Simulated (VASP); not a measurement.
GaF:

```xyz
2
Lattice="0.0000 2.5770 2.5770 2.5770 0.0000 2.5770 2.5770 2.5770 0.0000" Properties=species:S:1:pos:R:3 pbc="T T T"
Ga    1.2885    1.2885    1.2885
F     0.0000    0.0000    0.0000
```

The cell was built by a generator and needn't be a form met in nature.

```yaml
Program: VASP 6.6.1
Task: relaxation of cell and atoms
Functional: PBE
Potentials_or_basis: VASP PAW PBE potentials, release 64 (Ga_d, F)
Cutoff: 600 eV
k_mesh: 9 × 9 × 9
Occupations: fermi-dirac, width 0.05 eV
Spin: no spin polarisation
```

At the start: pressure 14.4 GPa; volume 17.11 Å³/atom.

**Question.** How do energy, volume and symmetry change on relaxing?

**Answer.** Over 20 steps the energy falls by 205.4 meV/atom and the volume is 22.83 Å³/atom (+33.4 %); space group F-43m (No. 216, to 0.05 Å).

Step by step:
| step | energy change (eV) | largest force (eV/Å) | pressure (GPa) | volume (Å³) |
| --- | --- | --- | --- | --- |
| 1 | 0.0000 | 0.0000 | 14.44 | 34.23 |
| 2 | -0.3870 | 0.0000 | 2.50 | 42.45 |
| 3 | -0.4000 | 0.0000 | -1.44 | 48.05 |
| 4 | -0.4109 | 0.0000 | -0.06 | 45.78 |
| 5 | -0.4109 | 0.0000 | 0.09 | 45.52 |
| 6 | -0.4109 | 0.0000 | 0.10 | 45.52 |
| 7 | -0.4109 | 0.0000 | 0.09 | 45.53 |
| 8 | -0.4109 | 0.0000 | 0.10 | 45.53 |
| 9 | -0.4109 | 0.0000 | 0.10 | 45.53 |
| 10 | -0.4109 | 0.0000 | 0.10 | 45.53 |
| 11 | -0.4109 | 0.0000 | 0.10 | 45.53 |
| 12 | -0.4109 | 0.0000 | 0.10 | 45.53 |
| 13 | -0.4109 | 0.0000 | 0.10 | 45.53 |
| 14 | -0.4109 | 0.0000 | 0.09 | 45.53 |
| 15 | -0.4109 | 0.0000 | 0.09 | 45.53 |
| 16 | -0.4109 | 0.0000 | 0.09 | 45.54 |
| 17 | -0.4109 | 0.0000 | 0.08 | 45.54 |
| 18 | -0.4109 | 0.0000 | 0.07 | 45.56 |
| 19 | -0.4109 | 0.0000 | 0.05 | 45.60 |
| 20 | -0.4109 | 0.0000 | -0.01 | 45.67 |

Final structure:
```
Ga F
1.0
     0.00000    2.83695    2.83695
     2.83695    0.00000    2.83695
     2.83695    2.83695    0.00000
Ga F
1 1
Direct
  0.25000 0.25000 0.25000
  0.00000 0.00000 0.00000
```

Caveat: the volume moved by over 15 % at a fixed basis, so the end points are rough.

The PBE cell relaxation behind this (2 atoms in its input) needed 80 s of wall time on one MPI rank of Intel Xeon 6975P-C (Granite Rapids). Command: `mpirun -np 1 vasp_std > vasp.out`. The host was shared with other jobs.
